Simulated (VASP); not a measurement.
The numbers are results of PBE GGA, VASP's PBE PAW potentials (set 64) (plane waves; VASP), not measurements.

VASP ran on this input.

INCAR:
```
ALGO = Normal
EDIFF = 1E-6
ENCUT = 375
GGA = PE
ISIF = 2
ISMEAR = 0
LASPH = .True.
LCHARG = .False.
LMAXMIX = 4
LREAL = .False.
LWAVE = .False.
NELM = 100
PREC = Accurate
SIGMA = 0.05
SYSTEM = PbO
```

File POSCAR:
```
PbO
1
    3.9687320000     0.0000000000     0.0000000000
    0.0000000000     3.9873450000     0.0000000000
    0.0000000000     0.0000000000     5.0422390000
Pb O
2 2
Direct
  0.5000000000   0.0000000000   0.7650000000
  0.0000000000   0.5000000000   0.2350000000
  0.5000000000   0.5000000000   0.0000000000
  0.0101980000   0.0000000000   0.0000000000
```

**KPOINTS**
```
K-points
0
G
 5 5 4
```

POTCAR, in this order: Pb_d O (PBE.64 set). Program: vasp_std.

Problem. What will the output report for the number of irreducible k-points (NKPTS), number of bands (NBANDS), largest plane-wave count, number of space-group operations, FFT grid (NGX, NGY, NGZ)?

Solution. 
The number of irreducible k-points (NKPTS) comes out as 33. The number of bands (NBANDS) is 24 and the largest plane-wave count is 1331. The number of space-group operations is 2 and the FFT grid (NGX, NGY, NGZ) is 28 × 28 × 32.

The compound is PbO in a distorted litharge structure: a and b differ slightly and one O atom is shifted along a, which lowers the symmetry to Pm and leaves only 2 operations. The cell was not relaxed at this level. The run is one of a series of settings (ENCUT = 375 against the base run), some of them coarse on purpose.
